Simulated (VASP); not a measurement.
All values below come from LDA (Ceperley-Alder, Perdew-Zunger), VASP's LDA PAW potentials (set 64) (plane waves; VASP).

VASP ran on this input.

INCAR:
```
SYSTEM = AuI
PREC = Accurate; ENCUT = 300; LREAL = .False.
LASPH = .True.
EDIFF = 1E-6; NELM = 100; ALGO = Normal
LMAXMIX = 6
ISMEAR = -1; SIGMA = 0.05
ISIF = 2
LWAVE = .False.; LCHARG = .False.
```

**KPOINTS**
```
kpoints
0
Gamma
 4 4 1
```

### POSCAR
```
AuI
1
    4.4094000000     0.0000000000     0.0000000000
    0.0000000000     4.4094000000     0.0000000000
    0.0000000000     0.0000000000    14.2006200000
Au I
4 4
Direct
  0.7500000000   0.2500000000   0.7500000000
  0.2500000000   0.2500000000   0.2500000000
  0.2500000000   0.7500000000   0.7500000000
  0.7500000000   0.7500000000   0.2500000000
  0.0000000000   0.5000000000   0.6019000000
  0.0000000000   0.5000000000   0.1019000000
  0.5000000000   0.0000000000   0.3981000000
  0.5000000000   0.0000000000   0.8981000000
```

POTCAR, in this order: Au I (LDA.64 set). Program: vasp_std.

The run wrote:

OSZICAR:
```
       N       E                     dE             d eps       ncg     rms          rms(c)
DAV:   1     0.342400984597E+03    0.34240E+03   -0.22908E+04   516   0.925E+02
DAV:   2    -0.530349805578E+01   -0.34770E+03   -0.33729E+03   653   0.210E+02
DAV:   3    -0.258474693631E+02   -0.20544E+02   -0.20334E+02   591   0.529E+01
DAV:   4    -0.263132497434E+02   -0.46578E+00   -0.46482E+00   640   0.853E+00
DAV:   5    -0.263196623685E+02   -0.64126E-02   -0.64109E-02   591   0.106E+00    0.160E+01
DAV:   6    -0.252637420221E+02    0.10559E+01   -0.41553E+00   556   0.134E+01    0.113E+01
DAV:   7    -0.252061749382E+02    0.57567E-01   -0.48974E-01   550   0.267E+00    0.448E+00
DAV:   8    -0.251952375921E+02    0.10937E-01   -0.48428E-02   576   0.100E+00    0.801E-01
DAV:   9    -0.251942456136E+02    0.99198E-03   -0.90678E-03   548   0.560E-01    0.160E-01
DAV:  10    -0.251941707739E+02    0.74840E-04   -0.11105E-03   581   0.144E-01    0.780E-02
DAV:  11    -0.251941705466E+02    0.22733E-06   -0.61630E-05   548   0.423E-02    0.227E-02
DAV:  12    -0.251941713932E+02   -0.84659E-06   -0.11798E-05   602   0.204E-02    0.690E-03
DAV:  13    -0.251941714617E+02   -0.68497E-07   -0.78216E-07   294   0.484E-03
   1 F= -.25194171E+02 E0= -.25194171E+02  d E =-.599588E-07
```

OUTCAR:
```
------------------------ aborting loop because EDIFF is reached ----------------------------------------
  FORCE on cell =-STRESS in cart. coord.  units (eV):
  Direction    XX          YY          ZZ          XY          YZ          ZX
  --------------------------------------------------------------------------------------
  Total       -5.3415579     -5.3415579     -6.1486766      0.0000000      0.0000000     -0.0000000
  in kB      -30.9964689    -30.9964689    -35.6800890      0.0000000      0.0000000     -0.0000000
  external PRESSURE =     -32.5576756 kB  Pullay stress =       0.0000000 kB
  volume of cell :      276.10
      direct lattice vectors                 reciprocal lattice vectors
     4.409400000  0.000000000  0.000000000     0.226788225  0.000000000  0.000000000
     0.000000000  4.409400000  0.000000000     0.000000000  0.226788225  0.000000000
     0.000000000  0.000000000 14.200620000     0.000000000  0.000000000  0.070419461
 POSITION                                       TOTAL-FORCE (eV/Angst)
 -----------------------------------------------------------------------------------
      3.30705      1.10235     10.65047         0.000000     -0.000000      0.000000
      1.10235      1.10235      3.55016         0.000000      0.000000      0.000000
      1.10235      3.30705     10.65047         0.000000      0.000000      0.000000
      3.30705      3.30705      3.55016        -0.000000      0.000000      0.000000
      0.00000      2.20470      8.54735        -0.000000      0.000000      0.453852
      0.00000      2.20470      1.44704        -0.000000      0.000000      0.453852
      2.20470      0.00000      5.65327         0.000000      0.000000     -0.453852
      2.20470      0.00000     12.75358        -0.000000      0.000000     -0.453852
 -----------------------------------------------------------------------------------
    total drift:                                0.000000      0.000000      0.000000
  FREE ENERGIE OF THE ION-ELECTRON SYSTEM (eV)
  ---------------------------------------------------
  free  energy   TOTEN  =       -25.1941714617 eV

  energy  without entropy=      -25.1941714017  energy(sigma->0) =      -25.19417143
```
(Selected blocks of OUTCAR.)

At this cut-off the stress carries a Pulay error, which pulls relaxed volumes low.

The structure comes from a computed database's AuI entry (P4_2/ncm); how it stands against other phases isn't given here. The cell was not relaxed at this level. The k-mesh is coarse (spacing up to 0.44 per Å, 2π included), so the numbers may not be converged in it.
